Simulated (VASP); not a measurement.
Level of theory: PBEsol GGA, VASP's PBE PAW potentials (set 64) (plane waves; VASP 6.6.1).

VASP ran on this input.

INCAR:
```
SYSTEM = SnO
PREC = Accurate
ENCUT = 520
EDIFF = 1E-7
NELM = 100
ALGO = Normal
LREAL = .FALSE.
LASPH = .TRUE.
ISMEAR = 0
SIGMA = 0.01
GGA = PS
LMAXMIX = 4
LWAVE = .FALSE.
LCHARG = .FALSE.
LCALCPOL = .TRUE.
DIPOL = 0.123 0.137 0.151
ISIF = 2
```

**KPOINTS**
```
Automatic mesh
0
Gamma
7 7 2
0 0 0
```

### POSCAR
```
SnO
1
    2.2649450853    -2.5599113075     0.0000000000
    2.2649450853     2.5599113075     0.0000000000
    0.0000000000     0.0000000000    11.9228359023
Sn O
4 4
Direct
  0.9398054067   0.0601945933   0.0021557055
  0.0601945933   0.9398054067   0.5021557055
  0.5688279426   0.4311720574   0.7685817388
  0.4311720574   0.5688279426   0.2685817388
  0.5299108320   0.4700891680   0.9486233966
  0.4700891680   0.5299108320   0.4486233966
 -0.0210854864   1.0210854864   0.8221791591
  1.0210854864  -0.0210854864   0.3221791591
```

POTCAR, in this order: Sn_d O (PBE.64 set). Program: vasp_std.

The resulting files:

File OUTCAR:
```
 ion  position               nearest neighbor table
   1  0.940  0.060  0.002-   7 2.16   5 2.19   5 2.40   5 2.40   3 3.37   3 3.65   3 3.65
   2  0.060  0.940  0.502-   8 2.16   6 2.19   6 2.40   6 2.40   4 3.37   4 3.65   4 3.65
   3  0.569  0.431  0.769-   5 2.16   7 2.19   7 2.40   7 2.40   1 3.37   1 3.65   1 3.65
   4  0.431  0.569  0.269-   6 2.16   8 2.19   8 2.40   8 2.40   2 3.37   2 3.65   2 3.65
   5  0.530  0.470  0.949-   3 2.16   1 2.19   1 2.40   1 2.40
   6  0.470  0.530  0.449-   4 2.16   2 2.19   2 2.40   2 2.40
   7  0.979  0.021  0.822-   1 2.16   3 2.19   3 2.40   3 2.40
   8  0.021  0.979  0.322-   2 2.16   4 2.19   4 2.40   4 2.40
  LATTYP: Found a base centered orthorhombic cell.
 ALAT       =     4.5298901706
 B/A-ratio  =     1.1302310701
 C/A-ratio  =     2.6320364188
 Subroutine PRICEL returns:
 Original cell was already a primitive cell.
 Subroutine GETGRP returns: Found  4 space group operations
The static configuration has the point symmetry C_1h.
 The point group associated with its full space group is C_2v.
The dynamic configuration has the point symmetry C_1h.
 Subroutine INISYM returns: Found  4 space group operations
 Subroutine IBZKPT returns following result:
 Found     32 irreducible k-points:

 Following reciprocal coordinates:
            Coordinates               Weight
...
```

File OSZICAR:
```
       N       E                     dE             d eps       ncg     rms          rms(c)
DAV:   1     0.105547577679E+04    0.10555E+04   -0.37452E+04  3328   0.258E+03
DAV:   2     0.159228582883E+03   -0.89625E+03   -0.86326E+03  3144   0.730E+02
DAV:   3    -0.377411736291E+02   -0.19697E+03   -0.18814E+03  3568   0.255E+02
DAV:   4    -0.533084823209E+02   -0.15567E+02   -0.15367E+02  3624   0.757E+01
DAV:   5    -0.538738925101E+02   -0.56541E+00   -0.56495E+00  3552   0.148E+01    0.150E+01
DAV:   6    -0.474853661173E+02    0.63885E+01   -0.31614E+01  4976   0.512E+01    0.678E+00
DAV:   7    -0.474633689619E+02    0.21997E-01   -0.44588E+00  3496   0.992E+00    0.377E+00
DAV:   8    -0.474227805823E+02    0.40588E-01   -0.11274E+00  4664   0.552E+00    0.135E+00
DAV:   9    -0.473788962109E+02    0.43884E-01   -0.19796E-01  4656   0.393E+00    0.381E-01
DAV:  10    -0.473823527935E+02   -0.34566E-02   -0.34431E-02  4296   0.156E+00    0.317E-01
DAV:  11    -0.473804224873E+02    0.19303E-02   -0.58260E-03  4424   0.667E-01    0.784E-02
DAV:  12    -0.473805146304E+02   -0.92143E-04   -0.21706E-03  3944   0.217E-01    0.587E-02
DAV:  13    -0.473804892572E+02    0.25373E-04   -0.18328E-04  3936   0.114E-01    0.287E-02
DAV:  14    -0.473804921545E+02   -0.28973E-05   -0.10089E-05  4240   0.275E-02    0.271E-02
DAV:  15    -0.473804841462E+02    0.80082E-05   -0.23955E-05  4232   0.335E-02    0.360E-03
DAV:  16    -0.473804845058E+02   -0.35957E-06   -0.24003E-06  3768   0.103E-02    0.297E-03
DAV:  17    -0.473804845663E+02   -0.60520E-07   -0.22480E-07  2648   0.282E-03
   1 F= -.47380485E+02 E0= -.47380485E+02  d E =-.165778E-43
```

### OUTCAR
```
------------------------ aborting loop because EDIFF is reached ----------------------------------------
  FORCE on cell =-STRESS in cart. coord.  units (eV):
  Direction    XX          YY          ZZ          XY          YZ          ZX
  --------------------------------------------------------------------------------------
  Total       -0.0090052     -0.0915229     -0.1491607      0.0000000      0.0000000      0.0000000
  in kB       -0.1043544     -1.0605918     -1.7285134      0.0000000      0.0000000      0.0000000
  external PRESSURE =      -0.9644865 kB  Pullay stress =       0.0000000 kB
  volume of cell :      138.26
      direct lattice vectors                 reciprocal lattice vectors
     2.264945085 -2.559911308  0.000000000     0.220755904 -0.195319267  0.000000000
     2.264945085  2.559911308  0.000000000     0.220755904  0.195319267  0.000000000
     0.000000000  0.000000000 11.922835902     0.000000000  0.000000000  0.083872663
 POSITION                                       TOTAL-FORCE (eV/Angst)
 -----------------------------------------------------------------------------------
      2.26495     -2.25173      0.02570         0.000000     -0.002433      0.004420
      2.26495      2.25173      5.98712         0.000000      0.002433      0.004420
      2.26495     -0.35239      9.16367         0.000000      0.005079     -0.004280
      2.26495      0.35239      3.20226         0.000000     -0.005079     -0.004280
      2.26495     -0.15314     11.31028         0.000000      0.002851     -0.025976
      2.26495      0.15314      5.34886         0.000000     -0.002851     -0.025976
      2.26495     -2.45196      9.80271         0.000000     -0.001555      0.025835
      2.26495      2.45196      3.84129         0.000000      0.001555      0.025835
 -----------------------------------------------------------------------------------
    total drift:                               -0.000000     -0.000000     -0.001881
  FREE ENERGIE OF THE ION-ELECTRON SYSTEM (eV)
  ---------------------------------------------------
  free  energy   TOTEN  =       -47.3804845663 eV

  energy  without entropy=      -47.3804845663  energy(sigma->0) =      -47.38048457

            Ionic dipole moment: p[ion]=(    43.48695    -2.86710   -14.90022 ) |e| Angst

 Total electronic dipole moment: p[elc]=(     0.00000    -0.00000    -9.90777 ) |e| Angst
```
(Selected blocks of OUTCAR.)

The structure comes from a computed database's SnO entry (Cmc2_1); how it stands against other phases isn't given here. It was relaxed first, which changed the volume by -9 %. The atoms were then moved a fraction 0.85 of the way towards a centrosymmetric arrangement, so this is a point on a polarization path and not the relaxed polar structure.
